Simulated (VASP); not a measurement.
# A VASP study of BiB2N (PBEsol + D3): structure first, properties next

Wanted: the relaxed cell of BiB2N and its properties. The steps: rough relaxation of the start cell, full relaxation (PBEsol + D3), second relaxation, single point with fields (PBEsol + D3), band structure (PBEsol + D3), density of states (PBEsol + D3), bands along the symmetry lines (PBEsol + D3 + SOC), bands along the symmetry lines (TB-mBJ), vibrations at Γ (PBEsol + D3) and total and projected DOS (PBEsol + D3), changed input. The cell is invented: it takes the structure of COD entry 9008835, BP (space group 216 there), with some of its atoms replaced by other elements, volume scaled by an estimate. It may not be a known or stable phase.

Calculated with VASP 6.6.1; PBEsol with D3; plane waves and PAW (Bi_d, N, B), in the first sound run; inputs show where later runs differ.

Most raw output is cut from this account.

## Step 1: The structure

Before any relaxation, the start is as follows. Symmetry: P-4m2, No. 115, tetragonal system. The conventional cell has a = 3.101 Å, b = 3.101 Å, c = 4.385 Å, α = 90.00°, β = 90.00°, γ = 90.00°. Nearest to Bi lie 4 B at 1.90 Å. Nearest to N lie 4 B at 1.90 Å. Nearest to B lie 2 Bi at 1.90 Å and 2 N at 1.90 Å. It derives from BP. it takes the structure of COD entry 9008835, BP (space group 216 there), with some of its atoms replaced by other elements, volume scaled by an estimate. Farther neighbours and most contacts between anions are not listed.

Structure file:

```xyz
4
Lattice="3.1009 0.0000 0.0000 0.0000 3.1009 0.0000 0.0000 0.0000 4.3854" Properties=species:S:1:pos:R:3 pbc="T T T"
Bi    1.5505    1.5505    0.0000
N     0.0000    0.0000    2.1927
B     0.0000    1.5505    1.0963
B     1.5505    0.0000    3.2890
```

## Step 2: Rough relaxation of the start cell

The start is only an estimate, so a cheap relaxation brings it near a minimum before any careful run. PBEsol restores the gradient expansion of exchange and is tuned for the cells of solids. A dispersion term adds the long-range attraction that semilocal functionals lack. D3 makes the C6 coefficients depend on coordination; zero damping switches the term off at short range.

Input file INCAR:

```
SYSTEM = BiB2N
PREC = Normal
ENCUT = 520
EDIFF = 1E-05
NELM = 60
ISMEAR = -1
SIGMA = 0.05
LREAL = .FALSE.
ALGO = Fast
GGA = PS
IVDW = 11
NBANDS = 19
LORBIT = 11
LWAVE = .FALSE.
LCHARG = .FALSE.
KPAR = 2
IBRION = 2
NSW = 40
ISIF = 3
EDIFFG = -0.04
```

Input file POSCAR:

```
BiB2N
1.0
    3.1009210000      0.0000000000      0.0000000000
    0.0000000000      3.1009210000      0.0000000000
    0.0000000000      0.0000000000      4.3853640000
Bi N B
1 1 2
Direct
    0.5000000000      0.5000000000      0.0000000000
    0.0000000000      0.0000000000      0.5000000000
    0.0000000000      0.5000000000      0.2500000000
    0.5000000000      0.0000000000      0.7500000000
```

Input file KPOINTS:

```
Automatic mesh
0
Gamma
5 5 4
0 0 0
```

Potentials, in the order of the species: Bi_d, N and B (PBE family, release 64).

The run is started by

```bash
$ mpirun -np 2 vasp_std
```

Elapsed: 25 s, on 2 MPI ranks of Intel Xeon 6975P-C (Granite Rapids), shared host; peak memory 0.29 GiB; 49 s of CPU time.

The k-mesh is coarse for a metal. This relaxation is a rough one on cheap settings, only to bring the start near its minimum. The PAW data sets were made with PBE, which is usual practice but a small mismatch for other functionals. After so large a change of volume the plane waves of the start cell no longer fit, so the final stress carries a basis-set error. The run keeps the 8 symmetry operations of its start, so it cannot find a distortion of lower symmetry.

The steps of the relaxation:

```csv
step,energy less that of the first step (eV),largest force (eV/Å),pressure (GPa),volume (Å³)
1,0.0000,12.1821,69.31,42.17
2,-1.2936,0.7462,-26.09,76.49
3,-4.6466,0.5477,-14.85,55.60
4,-4.7321,1.0506,-11.80,54.16
5,-4.7571,1.6648,-7.79,52.66
6,-4.7582,1.5667,-8.27,52.88
7,-5.1340,0.8298,-2.10,49.17
8,-5.2278,0.5090,2.59,46.97
9,-5.0967,0.0739,19.27,42.72
10,-5.2446,0.5308,5.31,46.10
11,-5.2445,0.3768,7.94,45.30
12,-5.4632,0.2416,4.08,46.62
13,-5.5827,1.2591,-2.55,49.97
14,-5.6897,0.7978,-2.99,48.80
15,-5.7546,1.0108,4.31,47.61
16,-5.7693,0.8895,1.45,48.01
17,-5.8409,0.2556,-2.05,48.95
18,-5.8437,0.1048,-2.65,49.16
19,-5.8464,0.1387,2.70,47.44
20,-5.8550,0.0088,0.12,48.21
```

```csv
cell as run,before,after,change
a (Å),3.101,2.904,-6.3 %
b (Å),3.101,2.904,-6.3 %
c (Å),4.385,5.715,+30.3 %
volume (Å³/atom),10.54,12.05,+14.3 %
```

The atoms that moved most (Å, as changes of fractional coordinates times the final cell):

```csv
atom,dx,dy,dz,length
B4,0.000,0.000,-0.764,0.764
B3,0.000,0.000,0.764,0.764
```

Final coordinates:

```xyz
4
Lattice="2.9042 0.0000 0.0000 0.0000 2.9042 0.0000 0.0000 0.0000 5.7152" Properties=species:S:1:pos:R:3 pbc="T T T"
Bi    1.4521    1.4521    0.0000
N     0.0000    0.0000    2.8576
B     0.0000    1.4521    2.1924
B     1.4521    0.0000    3.5228
```

This step gave:

```
electrons                       : 26
bands                           : 19
irreducible k-points            : 18
symmetry operations             : 8
free energy (TOTEN)             : -24.22 eV
energy at zero smearing         : -24.21 eV
Fermi energy                    : 9.309 eV
pressure                        : 0.1174 GPa
metallic                        : yes
SCF cycles over all ionic steps : 182
```

It ends with a largest force of 0.009 eV/Å and a pressure of 0.12 GPa.

## Step 3: Full relaxation (PBEsol + D3)

Properties are meant for the cell that this level of theory prefers, so cell and atoms are relaxed first (ISIF = 3) until forces and stress are small; EDIFFG sets the threshold.

Input file INCAR:

```
SYSTEM = BiB2N
PREC = Accurate
ENCUT = 520
EDIFF = 1E-06
NELM = 100
ISMEAR = -1
SIGMA = 0.05
LREAL = .FALSE.
ALGO = Normal
GGA = PS
IVDW = 11
NBANDS = 19
LORBIT = 11
LWAVE = .FALSE.
LCHARG = .FALSE.
KPAR = 2
IBRION = 2
NSW = 60
ISIF = 3
EDIFFG = -0.01
```

Input file POSCAR:

```
BiB2N
1.0
    2.9042471922      0.0000000000      0.0000000000
    0.0000000000      2.9042471922      0.0000000000
    0.0000000000      0.0000000000      5.7152447034
Bi N B
1 1 2
Direct
    0.5000000000      0.5000000000      0.0000000000
    0.0000000000      0.0000000000      0.5000000000
    0.0000000000      0.5000000000      0.3836118100
    0.5000000000      0.0000000000      0.6163881900
```

Input file KPOINTS:

```
Automatic mesh
0
Gamma
8 8 4
0 0 0
```

The run is started by

```bash
$ mpirun -np 2 vasp_std
```

Run time: 44 s. Hardware: 2 MPI ranks; peak memory 0.4 GiB.

Relaxation path:

```csv
step,energy less that of the first step (eV),largest force (eV/Å),pressure (GPa),volume (Å³)
1,0.0000,0.0377,4.60,48.21
2,-0.2283,0.2026,-1.52,50.59
3,-0.2757,0.1323,-5.17,52.00
4,-0.3333,0.2099,2.97,49.75
5,-0.3474,0.1608,0.22,50.41
6,-0.3474,0.1627,0.32,50.38
7,-0.3488,0.0014,-0.17,50.48
8,-0.3488,0.0173,-0.14,50.47
9,-0.3489,0.0031,0.01,50.39
```

```csv
"conventional cell, symmetrised",before,after,change
a (Å),2.904,2.807,-3.4 %
b (Å),2.904,2.807,-3.4 %
c (Å),5.715,6.396,+11.9 %
volume (Å³/atom),12.05,12.60,+4.5 %
```

The atoms that moved most (Å, as changes of fractional coordinates times the final cell):

```csv
atom,dx,dy,dz,length
B3,0.000,0.000,-0.018,0.018
B4,0.000,0.000,0.018,0.018
```

The relaxed structure:

```cif
data_structure
_symmetry_space_group_name_H-M 'P 1'
_symmetry_Int_Tables_number 1
_cell_length_a 2.8069
_cell_length_b 2.8069
_cell_length_c 6.3958
_cell_angle_alpha 90.000
_cell_angle_beta 90.000
_cell_angle_gamma 90.000
_cell_volume 50.39
loop_
_atom_site_label
_atom_site_type_symbol
_atom_site_fract_x
_atom_site_fract_y
_atom_site_fract_z
_atom_site_occupancy
Bi1 Bi 0.50000 0.50000 0.00000 1
N2 N 0.00000 0.00000 0.50000 1
B3 B 0.00000 0.50000 0.38078 1
B4 B 0.50000 0.00000 0.61922 1
```

Numbers from this step:

```
irreducible k-points            : 45
free energy (TOTEN)             : -24.70 eV
energy at zero smearing         : -24.70 eV
Fermi energy                    : 8.361 eV
pressure                        : 0.005655 GPa
SCF cycles over all ionic steps : 66
```

It ends with a largest force of 0.003 eV/Å and a pressure of 0.01 GPa.

## Step 4: Second relaxation

The basis stayed that of the start cell while the cell moved. A rerun from the cell reached resets it; the error of the finite cutoff stays.

INCAR is that of step 3.

Input file POSCAR:

```
BiB2N
1.0
    2.8069196806      0.0000000000      0.0000000000
    0.0000000000      2.8069196806      0.0000000000
    0.0000000000      0.0000000000      6.3957839012
Bi N B
1 1 2
Direct
    0.5000000000      0.5000000000      0.0000000000
    0.0000000000      0.0000000000      0.5000000000
    0.0000000000      0.5000000000      0.3807781511
    0.5000000000      0.0000000000      0.6192218489
```

KPOINTS is that of step 3.

The run is started by

```bash
$ mpirun -np 2 vasp_std
```

The job ended after 13 s (2 MPI ranks; peak memory 0.4 GiB; 25 s of CPU time).

Little changed from the start: no atom moved by 0.005 Å and no cell edge by 0.1 %.

This step gave:

```
free energy (TOTEN)             : -24.71 eV
Fermi energy                    : 8.344 eV
pressure                        : -0.05053 GPa
SCF cycles over all ionic steps : 22
```

It ends with a largest force of 0.005 eV/Å and a pressure of -0.05 GPa. The volume moved by only 0.12 %, so the volume is settled.

## Step 5: Single point with fields (PBEsol + D3)

The relaxed cell gets a fresh self-consistent run, on a basis set for its own volume, to fix the density and to check the remaining stress.

INCAR, as its differences from that of step 4:

```diff
@@ -14,7 +14,5 @@
 LWAVE = .FALSE.
-LCHARG = .FALSE.
-KPAR = 2
-IBRION = 2
-NSW = 60
-ISIF = 3
-EDIFFG = -0.01
+LCHARG = .TRUE.
+ISIF = 2
+LELF = .TRUE.
+LVHAR = .TRUE.
```

Input file POSCAR:

```
BiB2N
1.0
    2.8077243601      0.0000000000      0.0000000000
    0.0000000000      2.8077243601      0.0000000000
    0.0000000000      0.0000000000      6.4000326900
Bi N B
1 1 2
Direct
    0.5000000000      0.5000000000      0.0000000000
    0.0000000000      0.0000000000      0.5000000000
    0.0000000000      0.5000000000      0.3807727546
    0.5000000000      0.0000000000      0.6192272454
```

KPOINTS is that of step 4.

The run is started by

```bash
$ mpirun -np 2 vasp_std
```

The job ended after 8 s (2 MPI ranks; peak memory 0.33 GiB; 15 s of CPU time).

Numbers from this step:

| Property | Result |
| --- | --- |
| SCF cycles | 13 |
| bands | 20 |
| pressure | -0.02141 GPa |

Valence electrons inside each PAW sphere by angular momentum. Sphere charges, by row:

```csv
atom,s (e),p (e),d (e),tot (e)
Bi1,1.549,1.486,10,13.04
N2,1.215,2.594,0,3.808
B3,0.67,1.005,0,1.676
B4,0.67,1.005,0,1.676
```

ELF in the ac plane at fractional y = 0.000, with atoms of N and B within 0.2 Å of it. It is the smooth field of the valence electrons, not physical close to the nuclei.

Ten even steps from '_' (0.02) to '@' (0.90), each cell a mean:
```
......::----------------::....
__....::::------------::::....
____....::::::----::::::....__
______..::::--------::::..____
______::--==++****++==--::____
____..--++##%%@@@@%%##++--..__
....::==**##%%%%%%%%##**==::..
----==++++++========++++++==--
##########++..____..++########
%%%%@@@@@@##::____::##@@@@@@%%
++**@@@@@@@@++::::++@@@@@@@@**
__--##@@@@%%++----++%%@@@@##--
--==##%%##++--....--++##%%##==
%%%%%%##++--..____..--++##%%%%
####**==::..________..::==**##
====--::..____________..::--==
....________________________..
______________________________
______________________________
________................______
______....::::----::::....____
____..::::----====----::::..__
......::--============--::....
....::::--============--::::..
```
Columns run along a (2.8 Å), rows up along c (6.4 Å). Atoms in or near the plane, at fractional coordinates: N at (0.00, 0.50), B at (0.50, 0.62).

Electrostatic potential energy in the ac plane at fractional y = 0.000, with atoms of N and B within 0.2 Å of it. With pseudopotentials it is smooth inside the atoms' cores, unlike the true potential.

Ten even steps from '_' (-46 eV) to '@' (3 eV), each cell a mean:
```
@@@@@@@@@@%%%%%%%%%%%%@@@@@@@@
@@@@@@@@@@@@%%%%%%%%@@@@@@@@@@
@@@@@@@@@@@@@@@@@@@@@@@@@@@@@@
@@@@@@@@@@@@@@@@@@@@@@@@@@@@@@
@@@@@@@@@@@@@@@@@@@@@@@@@@@@@@
@@@@@@@@@@@@%%%%%%%%@@@@@@@@@@
@@@@@@@@%%##++====++##%%@@@@@@
@@@@@@%%##----====----##%%@@@@
%%%%%%%%++::++@@@@++::++%%%%%%
--==**##++::==####==::++##**==
______++##==--------==##++____
::____--######****######--____
______==%%%%%%%%%%%%%%%%==____
..::++%%%%@@@@@@@@@@@@%%%%++::
##%%%%@@@@@@@@@@@@@@@@@@@@%%%%
@@@@@@@@@@@@@@@@@@@@@@@@@@@@@@
@@@@@@@@@@@@@@@@@@@@@@@@@@@@@@
@@@@@@@@@@@@@@@@@@@@@@@@@@@@@@
@@@@@@@@@@@@@@@@@@@@@@@@@@@@@@
@@@@@@@@@@@@@@@@@@@@@@@@@@@@@@
@@@@@@@@@@@@@@@@@@@@@@@@@@@@@@
@@@@@@@@@@@@%%%%%%%%@@@@@@@@@@
@@@@@@@@@@%%%%%%%%%%%%@@@@@@@@
@@@@@@@@%%%%%%%%%%%%%%%%@@@@@@
```
Columns run along a (2.8 Å; values clipped at the 3rd and 97th percentile), rows up along c (6.4 Å). Atoms in or near the plane, at fractional coordinates: N at (0.00, 0.50), B at (0.50, 0.62).

Valence density in the ac plane at fractional y = 0.000, with atoms of N and B within 0.2 Å of it. It is the smooth field of the valence electrons, not physical close to the nuclei.

Ten even steps from '_' (0.0 e/Å³) to '@' (3.7 e/Å³), each cell a mean:
```
______________________________
______________________________
______________________________
______________________________
______________________________
______________________________
__________............________
________................______
..............____............
====----::::..____..::::----==
@@%%**==--::........::--==**%%
@@@@%%++::....____....::++%%@@
@@@@**==::..________..::==**@@
**++--::..____________..::--++
::::..____________________..::
______________________________
______________________________
______________________________
______________________________
______________________________
______________________________
______________________________
______________________________
______________________________
```
Columns run along a (2.8 Å), rows up along c (6.4 Å). Atoms in or near the plane, at fractional coordinates: N at (0.00, 0.50), B at (0.50, 0.62).

In this run the pressure is -0.02 GPa, small enough to go on.

## Step 6: Band structure (PBEsol + D3)

The mesh alone shows little of the dispersion and can miss band extrema, so KPOINTS_OPT adds a path through the symmetry points after the self-consistent cycle.

Input file INCAR:

```
SYSTEM = BiB2N
PREC = Accurate
ENCUT = 520
EDIFF = 1E-06
NELM = 100
ISMEAR = -1
SIGMA = 0.05
LREAL = .FALSE.
ALGO = Normal
GGA = PS
IVDW = 11
NBANDS = 27
LORBIT = 11
LWAVE = .FALSE.
LCHARG = .FALSE.
KPAR = 2
```

POSCAR is that of step 5.

KPOINTS is that of step 5.

Input file KPOINTS_OPT:

```
Line mode
16
Line-mode
Reciprocal
  0.00000000   0.00000000   0.00000000 GAMMA
  0.00000000   0.50000000   0.00000000 X

  0.00000000   0.50000000   0.00000000 X
  0.50000000   0.50000000   0.00000000 M

  0.50000000   0.50000000   0.00000000 M
  0.00000000   0.00000000   0.00000000 GAMMA

  0.00000000   0.00000000   0.00000000 GAMMA
  0.00000000   0.00000000   0.50000000 Z

  0.00000000   0.00000000   0.50000000 Z
  0.00000000   0.50000000   0.50000000 R

  0.00000000   0.50000000   0.50000000 R
  0.50000000   0.50000000   0.50000000 A

  0.50000000   0.50000000   0.50000000 A
  0.00000000   0.00000000   0.50000000 Z

  0.00000000   0.50000000   0.00000000 X
  0.00000000   0.50000000   0.50000000 R

  0.50000000   0.50000000   0.00000000 M
  0.50000000   0.50000000   0.50000000 A
```

The run is started by

```bash
$ mpirun -np 2 vasp_std
```

The job ended after 27 s (2 MPI ranks; peak memory 0.47 GiB).

Spin-orbit coupling is off here; with elements this heavy it splits and shifts levels by tenths of an eV or more.

Numbers from this step:

```
bands    : 27
pressure : -0.01817 GPa
```

The electronic bands at the labelled points (eV, zero at the Fermi level; # counts the bands kept):

```csv
point,#3,#4,#5,#6,#7,#8,#9,#10
Γ,-7.00,-3.55,-2.21,1.90,3.85,4.43,4.43,5.17
0.53 of the way,-6.60,-3.62,-1.94,-0.89,1.70,3.86,4.25,5.18
X,-6.84,-6.23,-4.51,0.66,1.14,3.85,4.02,4.12
0.53 of the way,-7.44,-5.52,-3.27,-1.67,0.55,1.45,3.45,5.19
M,-7.10,-3.99,-3.99,-3.43,-0.67,0.36,0.36,2.80
0.47 of the way,-8.20,-3.24,-0.83,-0.67,-0.61,1.22,3.42,5.04
Γ,-7.00,-3.55,-2.21,1.90,3.85,4.43,4.43,5.17
0.53 of the way,-7.00,-5.41,-0.38,1.75,3.86,4.17,4.17,4.91
Z,-7.00,-6.65,0.97,1.24,3.88,4.01,4.01,4.64
0.47 of the way,-6.68,-5.47,-1.08,0.43,2.25,3.45,4.17,5.17
R,-6.23,-5.93,-3.13,-1.08,-0.44,3.88,4.41,4.62
0.53 of the way,-7.68,-5.07,-2.87,-1.16,0.12,1.10,2.23,4.86
A,-6.96,-4.36,-4.15,-4.15,0.81,0.81,2.00,3.42
0.47 of the way,-7.59,-4.03,-1.16,-0.47,0.30,0.79,3.86,4.45
Z,-7.00,-6.65,0.97,1.24,3.88,4.01,4.01,4.64
jump to X,-6.84,-6.23,-4.51,0.66,1.14,3.85,4.02,4.12
0.53 of the way,-6.29,-6.23,-3.90,-0.02,0.03,3.86,4.33,4.43
R,-6.23,-5.93,-3.13,-1.08,-0.44,3.88,4.41,4.62
jump to M,-7.10,-3.99,-3.99,-3.43,-0.67,0.36,0.36,2.80
0.47 of the way,-7.06,-4.06,-4.06,-3.91,0.29,0.56,0.56,3.02
A,-6.96,-4.36,-4.15,-4.15,0.81,0.81,2.00,3.42
```

Of the projections kept (Bi, N, B), the largest for each band there; the rest of the weight can lie on other orbitals:

```csv
point,#3,#4,#5,#6,#7,#8,#9,#10
Γ,N 0.66,N 0.44,B 0.58,B 0.64,B 0.92,B 0.91,B 0.91,B 0.46
X,Bi 0.86,N 0.69,B 0.56,B 0.62,B 0.62,B 0.98,Bi 0.59,B 0.59
M,N 0.65,Bi 0.87,Bi 0.87,B 0.73,B 0.53,B 0.73,B 0.73,Bi 0.84
Γ,N 0.66,N 0.44,B 0.58,B 0.64,B 0.92,B 0.91,B 0.91,B 0.46
Z,N 0.66,Bi 0.54,N 0.51,B 0.45,B 0.86,B 0.79,B 0.79,B 0.63
R,N 0.69,Bi 0.60,Bi 0.49,B 0.74,B 0.67,B 0.98,B 0.75,Bi 0.37
```

There is no gap at this level.

(Continued in part 2 of 2.)

[Lines on the potential files, build, host, timing and source positions are cut from VASP's logs without a mark.]

[Logs are printed without paths, hosts, clocks, repeated set-up lines and the standing remarks that a program may print on its own settings, such as how far it seeks lower states.]

[Hosts, paths, dates, database ids (printed as entryN), source tags and the programs' standing remarks are cut or masked in the printed files.]

[A measured line is paired with the nearest computed mode of its activity, which favours agreement.]

[In band tables of VASP the shares of atoms and orbitals are scaled to a sum of 1 inside the atoms' spheres.]
